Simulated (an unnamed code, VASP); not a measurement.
## Ga27N26 (V_N): VASP beside the unnamed code

Wanted: the spread between two codes on one cell, functional and k mesh. Of the first pair: The structure shown is the start of the unnamed-code relaxation below; VASP solves that cell, so the two are compared at the walk's first step.

Calculated with the unnamed code; plane waves, with VASP 6.6.1 beside it; r2SCAN.

### 1. Set-up

The cell holds 53 atoms: 27 Ga and 26 N. Cell: a = 9.542 Å, b = 9.542 Å, c = 9.542 Å, α = 60.0°, β = 60.0°, γ = 60.0°. It derives from GaN (GaN (F-43m)). Nearest the centre at fractional (0.417, 0.417, 0.417): Ga15 at 1.94 Å, Ga14 at 1.94 Å, Ga23 at 1.96 Å, Ga17 at 1.98 Å, N43 at 3.14 Å, N48 at 3.15 Å, N41 at 3.17 Å, N33 at 3.19 Å. The cell carries charge +1.

Coordinates:

```cif
data_structure
_symmetry_space_group_name_H-M 'P 1'
_symmetry_Int_Tables_number 1
_cell_length_a 9.5421
_cell_length_b 9.5421
_cell_length_c 9.5421
_cell_angle_alpha 60.000
_cell_angle_beta 60.000
_cell_angle_gamma 60.000
_cell_volume 614.35
loop_
_atom_site_label
_atom_site_type_symbol
_atom_site_fract_x
_atom_site_fract_y
_atom_site_fract_z
_atom_site_occupancy
Ga1 Ga 0.99486 0.99970 0.00011 1
Ga2 Ga 0.99820 0.99544 0.33420 1
Ga3 Ga 0.00414 0.99400 0.66735 1
Ga4 Ga 0.00454 0.33493 0.99439 1
Ga5 Ga 0.99906 0.33564 0.32776 1
Ga6 Ga 0.99435 0.33686 0.66976 1
Ga7 Ga 0.00459 0.66685 0.00096 1
Ga8 Ga 0.00339 0.67013 0.33190 1
Ga9 Ga 0.99773 0.66344 0.66594 1
Ga10 Ga 0.33365 0.00079 0.00462 1
Ga11 Ga 0.32810 0.00182 0.33200 1
Ga12 Ga 0.33789 0.00113 0.66670 1
Ga13 Ga 0.33862 0.33473 0.99781 1
Ga14 Ga 0.32881 0.33906 0.33344 1
Ga15 Ga 0.32985 0.33207 0.66517 1
Ga16 Ga 0.33758 0.66090 0.00185 1
Ga17 Ga 0.33195 0.67016 0.32789 1
Ga18 Ga 0.33038 0.66233 0.67095 1
Ga19 Ga 0.67132 0.99429 0.00074 1
Ga20 Ga 0.66717 0.99381 0.33597 1
Ga21 Ga 0.66666 0.99634 0.67267 1
Ga22 Ga 0.66121 0.33827 0.99972 1
Ga23 Ga 0.66831 0.33700 0.32717 1
Ga24 Ga 0.66129 0.33247 0.66808 1
Ga25 Ga 0.66216 0.67246 0.99972 1
Ga26 Ga 0.67285 0.66527 0.32965 1
Ga27 Ga 0.66907 0.66373 0.66244 1
N28 N 0.08683 0.07734 0.08323 1
N29 N 0.08639 0.08192 0.42044 1
N30 N 0.08915 0.08372 0.74599 1
N31 N 0.08561 0.41792 0.07699 1
N32 N 0.07876 0.42008 0.41395 1
N33 N 0.08175 0.41285 0.74930 1
N34 N 0.08853 0.74574 0.08503 1
N35 N 0.08614 0.75374 0.41581 1
N36 N 0.08690 0.75359 0.74506 1
N37 N 0.41389 0.08704 0.07880 1
N38 N 0.41247 0.08047 0.41874 1
N39 N 0.41737 0.07749 0.75446 1
N40 N 0.41732 0.41638 0.07794 1
N41 N 0.42197 0.41796 0.74540 1
N42 N 0.41445 0.75538 0.07892 1
N43 N 0.41633 0.74691 0.41394 1
N44 N 0.41613 0.74428 0.75421 1
N45 N 0.75198 0.08015 0.08841 1
N46 N 0.75288 0.07701 0.41898 1
N47 N 0.75337 0.08710 0.74782 1
N48 N 0.74383 0.42024 0.08401 1
N49 N 0.75539 0.41166 0.41587 1
N50 N 0.75565 0.41567 0.74532 1
N51 N 0.75609 0.74980 0.07993 1
N52 N 0.74918 0.74439 0.42090 1
N53 N 0.74866 0.74974 0.75589 1
```

### 2. The unnamed code: relaxation, r2SCAN

The unnamed code runs on its PAW soft_1 files.

The two programs are compared at the cell with which this relaxation starts, whose forces are those of its first step.

The input, input.yaml:

```yaml
crystal:
  lattice:
    - [0.0, 6.74729083, 6.74729083]
    - [6.74729083, 0.0, 6.74729083]
    - [6.74729083, 6.74729083, 0.0]
  atoms:
    - { symbol: Ga, position: [0.0, 0.0, 0.0] }
    - { symbol: "N", position: [0.08333333, 0.08333333, 0.08333333] }
    - { symbol: Ga, position: [0.0, 0.0, 0.33333333] }
    - { symbol: "N", position: [0.08333333, 0.08333333, 0.41666667] }
    - { symbol: Ga, position: [0.0, 0.0, 0.66666667] }
    - { symbol: "N", position: [0.08333333, 0.08333333, 0.75] }
    - { symbol: Ga, position: [0.0, 0.33333333, 0.0] }
    - { symbol: "N", position: [0.08333333, 0.41666667, 0.08333333] }
    - { symbol: Ga, position: [0.0, 0.33333333, 0.33333333] }
    - { symbol: "N", position: [0.08333333, 0.41666667, 0.41666667] }
    - { symbol: Ga, position: [0.0, 0.33333333, 0.66666667] }
    - { symbol: "N", position: [0.08333333, 0.41666667, 0.75] }
    - { symbol: Ga, position: [0.0, 0.66666667, 0.0] }
    - { symbol: "N", position: [0.08333333, 0.75, 0.08333333] }
    - { symbol: Ga, position: [0.0, 0.66666667, 0.33333333] }
    - { symbol: "N", position: [0.08333333, 0.75, 0.41666667] }
    - { symbol: Ga, position: [0.0, 0.66666667, 0.66666667] }
    - { symbol: "N", position: [0.08333333, 0.75, 0.75] }
    - { symbol: Ga, position: [0.33333333, 0.0, 0.0] }
    - { symbol: "N", position: [0.41666667, 0.08333333, 0.08333333] }
    - { symbol: Ga, position: [0.33333333, 0.0, 0.33333333] }
    - { symbol: "N", position: [0.41666667, 0.08333333, 0.41666667] }
    - { symbol: Ga, position: [0.33333333, 0.0, 0.66666667] }
    - { symbol: "N", position: [0.41666667, 0.08333333, 0.75] }
    - { symbol: Ga, position: [0.33333333, 0.33333333, 0.0] }
    - { symbol: "N", position: [0.41666667, 0.41666667, 0.08333333] }
    - { symbol: Ga, position: [0.33333333, 0.33333333, 0.33333333] }
    - { symbol: Ga, position: [0.33333333, 0.33333333, 0.66666667] }
    - { symbol: "N", position: [0.41666667, 0.41666667, 0.75] }
    - { symbol: Ga, position: [0.33333333, 0.66666667, 0.0] }
    - { symbol: "N", position: [0.41666667, 0.75, 0.08333333] }
    - { symbol: Ga, position: [0.33333333, 0.66666667, 0.33333333] }
    - { symbol: "N", position: [0.41666667, 0.75, 0.41666667] }
    - { symbol: Ga, position: [0.33333333, 0.66666667, 0.66666667] }
    - { symbol: "N", position: [0.41666667, 0.75, 0.75] }
    - { symbol: Ga, position: [0.66666667, 0.0, 0.0] }
    - { symbol: "N", position: [0.75, 0.08333333, 0.08333333] }
    - { symbol: Ga, position: [0.66666667, 0.0, 0.33333333] }
    - { symbol: "N", position: [0.75, 0.08333333, 0.41666667] }
    - { symbol: Ga, position: [0.66666667, 0.0, 0.66666667] }
    - { symbol: "N", position: [0.75, 0.08333333, 0.75] }
    - { symbol: Ga, position: [0.66666667, 0.33333333, 0.0] }
    - { symbol: "N", position: [0.75, 0.41666667, 0.08333333] }
    - { symbol: Ga, position: [0.66666667, 0.33333333, 0.33333333] }
    - { symbol: "N", position: [0.75, 0.41666667, 0.41666667] }
    - { symbol: Ga, position: [0.66666667, 0.33333333, 0.66666667] }
    - { symbol: "N", position: [0.75, 0.41666667, 0.75] }
    - { symbol: Ga, position: [0.66666667, 0.66666667, 0.0] }
    - { symbol: "N", position: [0.75, 0.75, 0.08333333] }
    - { symbol: Ga, position: [0.66666667, 0.66666667, 0.33333333] }
    - { symbol: "N", position: [0.75, 0.75, 0.41666667] }
    - { symbol: Ga, position: [0.66666667, 0.66666667, 0.66666667] }
    - { symbol: "N", position: [0.75, 0.75, 0.75] }
  host:
    repeats: [3, 3, 3]
    atoms:
      - { symbol: Ga, position: [0.0, 0.0, 0.0] }
      - { symbol: "N", position: [0.25, 0.25, 0.25] }
total_charge: 1
basis:
  ecutwfc: 500
  xc_grid: 2
hamiltonian:
  xc: r2scan
  pseudopotentials: { kind: paw, paw: { folder: soft_1 } }
kpoints:
  mp_grid: { grid: [2, 2, 2], shift: [0.5, 0.5, 0.5] }
scf:
  occupations: { method: fixed }
  max_iter: 60
output:
  forces: true
  charged_corrections:
    epsilon: 6.0
    static_epsilon: 10.56
    defect_position: [0.416667, 0.416667, 0.416667]
relax:
  f_tol: 0.02
  max_steps: 80
  random_displacement: { amplitude: 0.05, seed: 999 }
checkpoint:
  write: "../qp1.relax.run"
  compress: false
  write_wavefunctions: true
  write_every: 100000
```

Started as:

```bash
$ dft run input.yaml --threads 4 --pin off --max-ram 15073MiB --backend cpu --events-out ev --progress --plain --runs-dir out
```

Numbers of over 12 decimals in the logs are rounded to 6 here.

Output:

```text
Engine: dft, x86_64-unknown-linux-gnu
Pseudopotentials: kind: paw
Pseudopotential: Ga, paw, valence charge 13, recommended cutoff 500 eV (meta_gga), soft_1/Ga.paw
Pseudopotential: N, paw, valence charge 5, recommended cutoff 500 eV (meta_gga), soft_1/N.paw
Functional definition: r2SCAN
  parameter k0 = 0.174
  parameter k1 = 0.065
  parameter a1 = 4.9479
  exchange = r2scan_x(k0 = k0, k1 = k1, a1 = a1)
  correlation = r2scan_c
Crystal: 53 atoms, lattice volume = 614.353 Å³
Basis set: ecut = 500 eV, 15593 PW (Γ), exchange–correlation on 144×144×144 points (8 copies of the dense FFT grid, shifted against one another)
Bands: 293, of which v1, the nominal top of the filled ones, is band 240 counted from 1 (239 counted from 0)
Symmetry: 1 space group operations
k-points: 4 of 8 (time reversal used)
Non-local potential: Ga, projectors of the file, l = 0: 2, l = 1: 2, l = 2: 3, l = 3: 1
Non-local potential: N, projectors of the file, l = 0: 2, l = 1: 2, l = 2: 1
PAW form: soft (Blöchl's): semilocal exchange-correlation on the pseudo side does not see the compensation charge
PAW frozen core: Ga, regenerated for the run's functional (the file was generated under x = pbe(κ = 0.804, μ = 0.219515), c = pbe(β = 0.066725))
PAW frozen core: N, regenerated for the run's functional (the file was generated under x = pbe(κ = 0.804, μ = 0.219515), c = pbe(β = 0.066725))
PAW one-centre angular grid: Ga, 590 points (default); XC on 160 Gauss nodes
PAW one-centre angular grid: N, 302 points (default); XC on 160 Gauss nodes
Initial density: superposition of atomic densities (chi_scale 0.1, normalization cell, long waves kept (reshape's long-wave potential 0.24 eV rms))
Initial wavefunctions: pseudopotential atomic-orbital guess
Functional: x = r2scan, c = r2scan; τ floored in thin density (d = 2e-4 eV/Å³)
SCF iter   1: F=—  HF=-112397.889231 eV  |F-HF|=—  |Δ(HF+E_count)|=         —  Δρ=1.19e-1  dr2=6.75e1  dr2_τ=7.32e0  ethr=3.10e-3  ⟨swp⟩=4.0  Hψ=3075  notcnv=0  defer=193
preconditioner: auto → Resta (q_TF=auto, 2.618 Å⁻¹)  ε∞=4.4  [insulator: Δε(μ)=2.782 eV  Ē_g=17.868 eV  n_scr=168 (ndim 8)  ℏωp=32.8 eV  f_vac=0.000  ε∞_Penn≈4.4]
SCF iter   2: F=—  HF=-112383.079030 eV  |F-HF|=—  |Δ(HF+E_count)|=    1.48e1  Δρ=5.24e-2  dr2=9.20e0  dr2_τ=9.89e-1  ethr=3.10e-3  ⟨swp⟩=2.2  Hψ=2263  notcnv=0  defer=201
SCF iter   3: F=—  HF=-112383.735545 eV  |F-HF|=—  |Δ(HF+E_count)|=   6.57e-1  Δρ=1.80e-2  dr2=1.53e0  dr2_τ=1.04e-1  ethr=1.92e-3  ⟨swp⟩=2.0  Hψ=994  notcnv=0  defer=199
SCF iter   4: F=—  HF=-112383.629704 eV  |F-HF|=—  |Δ(HF+E_count)|=   1.06e-1  Δρ=3.90e-3  dr2=6.02e-2  dr2_τ=2.87e-3  ethr=3.18e-4  ⟨swp⟩=3.0  Hψ=1949  notcnv=0  defer=204
SCF iter   5: F=—  HF=-112383.672234 eV  |F-HF|=—  |Δ(HF+E_count)|=   4.25e-2  Δρ=1.98e-3  dr2=2.39e-2  dr2_τ=3.26e-3  ethr=1.25e-5  ⟨swp⟩=3.0  Hψ=1957  notcnv=0  defer=204
SCF iter   6: F=—  HF=-112383.665353 eV  |F-HF|=—  |Δ(HF+E_count)|=   6.88e-3  Δρ=3.09e-4  dr2=5.28e-4  dr2_τ=1.68e-5  ethr=4.97e-6  ⟨swp⟩=2.0  Hψ=1939  notcnv=0  defer=204
SCF iter   7: F=—  HF=-112383.665771 eV  |F-HF|=—  |Δ(HF+E_count)|=   4.18e-4  Δρ=1.17e-4  dr2=5.99e-5  dr2_τ=5.95e-6  ethr=1.10e-7  ⟨swp⟩=2.0  Hψ=2132  notcnv=0  defer=204
SCF iter   8: F=—  HF=-112383.665784 eV  |F-HF|=—  |Δ(HF+E_count)|=   1.31e-5  Δρ=5.90e-5  dr2=1.70e-5  dr2_τ=1.26e-6  ethr=2.08e-9  ⟨swp⟩=4.0  Hψ=4068  notcnv=0
SCF iter   9: F=-112383.665786 eV  HF=-112383.665786 eV  |F-HF|=2.85e-8  |Δ(HF+E_count)|=   1.54e-6  Δρ=1.67e-5  dr2=1.57e-6  dr2_τ=8.42e-8  ethr=2.08e-9  ⟨swp⟩=4.0  Hψ=3185  notcnv=0
SCF 1 converged in 9 iterations: F = -112383.665786 eV  dr2 = 1.57e-6
  greatest PAW one-centre occupation: 0.994 electrons in one spin orbital (limit 2), on the Ga atom at site 31 (counted from 0), in its partial waves of l = 2
relax step   1: F+E_penalty+E_count = -112383.66578581 eV  Δ(F+E_penalty+E_count) = +0.000e0 eV  max|allowed force component| = 1.920e0 eV/Å  Δτ_max = 0.0000 Å  (9 SCF iters, dr2 threshold 1.00e-5 eV, accepted)
Initial density: handed on by an earlier stage of this run
Initial wavefunctions: those handed on with the density
iter 1 solved again at ethr=6.95e-5 eV; its pass at ethr=3.10e-3 eV (dr2=3.33e-1 eV) is discarded
SCF iter   1: F=—  HF=-112384.481248 eV  |F-HF|=—  |Δ(HF+E_count)|=         —  Δρ=1.17e-2  dr2=3.35e-1  dr2_τ=7.21e-1  ethr=6.95e-5  ⟨swp⟩=1.0  Hψ=3365  notcnv=0  defer=199
preconditioner: auto → Resta (q_TF=auto, 2.618 Å⁻¹)  ε∞=4.6  [insulator: Δε(μ)=2.721 eV  Ē_g=17.332 eV  n_scr=168 (ndim 8)  ℏωp=32.8 eV  f_vac=0.001  ε∞_Penn≈4.6]
SCF iter   2: F=—  HF=-112384.706503 eV  |F-HF|=—  |Δ(HF+E_count)|=   2.25e-1  Δρ=5.97e-3  dr2=8.01e-2  dr2_τ=1.34e-3  ethr=6.95e-5  ⟨swp⟩=3.0  Hψ=1962  notcnv=0  defer=204
[...]
k-point 3: bands = [... 236 lower, 8.7514, 8.8529, 9.0073, 9.3001, 12.0384, 12.5359, 12.7336, 13.4262, ... 49 higher]
--- Relaxed structure (4 steps of the walk, 4 accepted, 0 SCFs on fresh bases) ---
  F+E_penalty+E_count = -112385.03821509 eV   max|allowed force component| = 5.244e-3 eV/Å
  atoms:
    - { symbol: Ga, position: [0.00037249, -0.000789984, -0.000769486] }
    - { symbol: N, position: [0.083862, 0.082688, 0.082692] }
    - { symbol: Ga, position: [0.00123871, 5.0290367995744155e-5, 0.332129] }
    - { symbol: N, position: [0.083856, 0.082675, 0.416329] }
    - { symbol: Ga, position: [0.000385638, -0.000795609, 0.666743] }
    - { symbol: N, position: [0.083924, 0.082757, 0.749445] }
    - { symbol: Ga, position: [0.00124987, 0.332124, 5.018806532347542e-5] }
    - { symbol: N, position: [0.083860, 0.416304, 0.082694] }
    - { symbol: Ga, position: [0.00125847, 0.332114, 0.332135] }
    - { symbol: N, position: [0.084749, 0.416392, 0.416428] }
    - { symbol: Ga, position: [7.266132755656685e-5, 0.331862, 0.666816] }
    - { symbol: N, position: [0.084759, 0.416398, 0.747980] }
    - { symbol: Ga, position: [0.000381295, 0.666724, -0.000767382] }
    - { symbol: N, position: [0.083910, 0.749416, 0.082800] }
    - { symbol: Ga, position: [7.090705927342844e-5, 0.666771, 0.331900] }
    - { symbol: N, position: [0.084715, 0.747980, 0.416429] }
    - { symbol: Ga, position: [7.620480727899004e-5, 0.666779, 0.666819] }
    - { symbol: N, position: [0.083932, 0.749412, 0.749441] }
    - { symbol: Ga, position: [0.333296, 6.103978636037843e-5, 7.137490957351278e-5] }
    - { symbol: N, position: [0.417481, 0.082676, 0.082702] }
    - { symbol: Ga, position: [0.333292, 7.720360925903003e-5, 0.332137] }
    - { symbol: N, position: [0.417569, 0.083575, 0.416425] }
    - { symbol: Ga, position: [0.333036, -0.00108911, 0.666817] }
    - { symbol: N, position: [0.417581, 0.083575, 0.747992] }
    - { symbol: Ga, position: [0.333302, 0.332118, 8.353680534523011e-5] }
    - { symbol: N, position: [0.417542, 0.416384, 0.083640] }
    - { symbol: Ga, position: [0.332735, 0.331562, 0.331626] }
    - { symbol: Ga, position: [0.332700, 0.331520, 0.669781] }
    - { symbol: N, position: [0.417583, 0.416392, 0.747981] }
    - { symbol: Ga, position: [0.333022, 0.666771, -0.0010346] }
    - { symbol: N, position: [0.417543, 0.747994, 0.083611] }
    - { symbol: Ga, position: [0.332655, 0.669831, 0.331544] }
    - { symbol: N, position: [0.417569, 0.747976, 0.416428] }
    - { symbol: Ga, position: [0.333034, 0.666777, 0.666816] }
    - { symbol: N, position: [0.417383, 0.749361, 0.749425] }
    - { symbol: Ga, position: [0.667904, -0.000817721, -0.000758897] }
    - { symbol: N, position: [0.750581, 0.082745, 0.082792] }
    - { symbol: Ga, position: [0.667955, -0.00110007, 0.331891] }
    - { symbol: N, position: [0.749174, 0.083527, 0.416429] }
    - { symbol: Ga, position: [0.667960, -0.00111392, 0.666829] }
    - { symbol: N, position: [0.750596, 0.082736, 0.749449] }
    - { symbol: Ga, position: [0.667931, 0.331856, -0.00102594] }
    - { symbol: N, position: [0.749180, 0.416359, 0.083611] }
    - { symbol: Ga, position: [0.671048, 0.331456, 0.331539] }
    - { symbol: N, position: [0.749161, 0.416382, 0.416440] }
    - { symbol: Ga, position: [0.667959, 0.331839, 0.666832] }
    - { symbol: N, position: [0.750528, 0.416215, 0.749432] }
    - { symbol: Ga, position: [0.667934, 0.666754, -0.00102386] }
    - { symbol: N, position: [0.750587, 0.749391, 0.082799] }
    - { symbol: Ga, position: [0.667958, 0.666769, 0.331895] }
    - { symbol: N, position: [0.750531, 0.749356, 0.416276] }
    - { symbol: Ga, position: [0.667243, 0.666072, 0.666136] }
    - { symbol: N, position: [0.750531, 0.749343, 0.749435] }
```

Run time: 3.1 min. Hardware: 4 threads of Intel Xeon 6975P-C (Granite Rapids), shared host; peak memory 5.2 GiB.

In the SCF lines HF is the Harris–Foulkes energy and dr2 the Hartree energy of the density residual, in eV; the loop may stop once dr2 is under the threshold and the program's other checks hold. Hψ counts applications of the Hamiltonian.

[end of part 1 of 2]

[Lines on the potential files, build, host, timing and source positions are cut from VASP's logs without a mark.]

[Logs are printed without paths, hosts, clocks, repeated set-up lines and the standing remarks that a program may print on its own settings, such as how far it seeks lower states.]

[Hosts, paths, dates, database ids (printed as entryN), source tags and the programs' standing remarks are cut or masked in the printed files.]

[VASP runs that did not converge can be left out without a line of their own.]
